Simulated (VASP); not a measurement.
Calculation: PBEsol GGA, VASP's PBE PAW potentials (set 64) (plane waves; VASP).

VASP ran on this input.

**INCAR**
```
ALGO = Normal
CSHIFT = 0.1
EDIFF = 1E-7
ENCUT = 400
GGA = PS
ISMEAR = 0
LASPH = .TRUE.
LCHARG = .FALSE.
LMAXMIX = 4
LOPTICS = .TRUE.
LREAL = .FALSE.
LWAVE = .FALSE.
NBANDS = 54
NEDOS = 1001
NELM = 100
PREC = Accurate
SIGMA = 0.01
SYSTEM = PbI2
```

**KPOINTS**
```
Automatic mesh
0
Gamma
7 7 4
0 0 0
```

**POSCAR**
```
PbI2
1
    2.2693819954    -3.9306850743     0.0000000000
    2.2693819954     3.9306850743    -0.0000000000
    0.0000000000     0.0000000000     7.0320760500
Pb I
1 2
Direct
  0.0000000000   0.0000000000   0.0000000000
  0.3333330000   0.6666670000   0.2655665747
  0.6666670000   0.3333330000   0.7344334253
```

POTCAR, in this order: Pb_d I (PBE.64 set). Program: vasp_std.

The run wrote:

File OSZICAR:
```
       N       E                     dE             d eps       ncg     rms          rms(c)
DAV:   1     0.223909266690E+03    0.22391E+03   -0.82372E+03  3032   0.372E+02
DAV:   2     0.150805740559E+02   -0.20883E+03   -0.18942E+03  3264   0.129E+02
DAV:   3    -0.867344496359E+01   -0.23754E+02   -0.23209E+02  3654   0.496E+01
DAV:   4    -0.946711244447E+01   -0.79367E+00   -0.79235E+00  3768   0.950E+00
DAV:   5    -0.949860546761E+01   -0.31493E-01   -0.31489E-01  4328   0.193E+00    0.370E+00
DAV:   6    -0.934500651170E+01    0.15360E+00   -0.22031E-01  4608   0.161E+00    0.235E+00
DAV:   7    -0.933690067540E+01    0.81058E-02   -0.81310E-02  4336   0.667E-01    0.901E-01
DAV:   8    -0.933768240891E+01   -0.78173E-03   -0.10703E-02  4192   0.412E-01    0.162E-01
DAV:   9    -0.933766600562E+01    0.16403E-04   -0.78989E-04  4264   0.921E-02    0.803E-02
DAV:  10    -0.933771213382E+01   -0.46128E-04   -0.97389E-05  3544   0.261E-02    0.190E-02
DAV:  11    -0.933771180297E+01    0.33085E-06   -0.92890E-06  4192   0.865E-03    0.989E-03
DAV:  12    -0.933771227354E+01   -0.47057E-06   -0.11970E-06  3466   0.288E-03    0.339E-03
DAV:  13    -0.933771231427E+01   -0.40729E-07   -0.12663E-07  4072   0.115E-03
   1 F= -.93377123E+01 E0= -.93377123E+01  d E =-.797533E-13
 imaginary and real dielectric function
```

### OUTCAR
```
------------------------ aborting loop because EDIFF is reached ----------------------------------------
  FORCE on cell =-STRESS in cart. coord.  units (eV):
  Direction    XX          YY          ZZ          XY          YZ          ZX
  --------------------------------------------------------------------------------------
  Total       -0.0193898     -0.0193898     -0.0232810      0.0000000      0.0000000     -0.0000000
  in kB       -0.2476249     -0.2476249     -0.2973185      0.0000000      0.0000000     -0.0000000
  external PRESSURE =      -0.2641894 kB  Pullay stress =       0.0000000 kB
  volume of cell :      125.46
      direct lattice vectors                 reciprocal lattice vectors
     2.269381995 -3.930685074  0.000000000     0.220324300 -0.127204289  0.000000000
     2.269381995  3.930685074  0.000000000     0.220324300  0.127204289  0.000000000
     0.000000000  0.000000000  7.032076050     0.000000000  0.000000000  0.142205516
  FREE ENERGIE OF THE ION-ELECTRON SYSTEM (eV)
  ---------------------------------------------------
  free  energy   TOTEN  =        -9.3377123143 eV

  energy  without entropy=       -9.3377123143  energy(sigma->0) =       -9.33771231

 plasma frequency squared (from intraband transitions) (eV^2)
  --------------------------------------------------------------------------------------
       0.000      -0.000       0.000
       0.000       0.000       0.000
       0.000       0.000       0.000

 plasma frequency squared (from interband transitions, int dw w eps(2)(w)) (eV^2)
  --------------------------------------------------------------------------------------
     251.195       0.000       0.000       0.000       0.000      -0.000
       0.000      -0.000     251.195       0.000      -0.000       0.000
       0.000       0.000      -0.000      -0.000     251.290       0.000
```
(Selected blocks of OUTCAR.)

OUTCAR:
```
 val. band max:        2.5668490784   @ k =   0.0000   0.0000   0.5000

 cond. band min:       4.6948406622   @ k =   0.0000   0.0000   0.5000


 Fermi energy:         2.6112384787

 k-point     1 :       0.0000    0.0000    0.0000
  band No.  band energies     occupation
      1     -13.4895      2.00000
      2     -13.4895      2.00000
      3     -13.4730      2.00000
      4     -13.4653      2.00000
      5     -13.4653      2.00000
      6      -9.6998      2.00000
      7      -8.9601      2.00000
      8      -4.4088      2.00000
      9       1.3853      2.00000
     10       1.5544      2.00000
     11       1.5545      2.00000
     12       1.6497      2.00000
     13       1.6497      2.00000
     14       1.7985      2.00000
     15       4.9568      0.00000
     16       5.8753      0.00000
     17       5.8753      0.00000
     18       8.8010      0.00000
     19       9.8619      0.00000
     20      10.2966      0.00000
     21      10.3955      0.00000
     22      10.3955      0.00000
     23      11.1937      0.00000
     24      11.1937      0.00000
     25      11.5283      0.00000
     26      11.5283      0.00000
     27      12.9194      0.00000
     28      12.9319      0.00000
     29      16.3668      0.00000
     30      16.8445      0.00000
     31      16.8445      0.00000
     32      17.6891      0.00000
     33      17.9803      0.00000
     34      17.9804      0.00000
     35      18.7978      0.00000
     36      18.7978      0.00000
     37      19.3410      0.00000
     38      19.3411      0.00000
     39      19.5947      0.00000
     40      21.0319      0.00000
     41      22.7332      0.00000
     42      23.4348      0.00000
     43      23.4348      0.00000
     44      24.5205      0.00000
     45      24.6036      0.00000
     46      25.2109      0.00000
     47      25.2109      0.00000
     48      25.2200      0.00000
     49      25.2200      0.00000
     50      25.2831      0.00000
     51      25.9287      0.00000
...
```

The dielectric response may not be converged in the k-mesh; for small gaps it tends to come out too large. Without a dispersion term in the relaxation, distances and binding between the weakly bound layers, chains or molecules are unreliable, and so is what depends on them. Unless said otherwise, spin-orbit coupling is left out, though it shifts the bands of the heavy elements here.

The compound is PbI2 in the 1T layered structure. It was relaxed first.
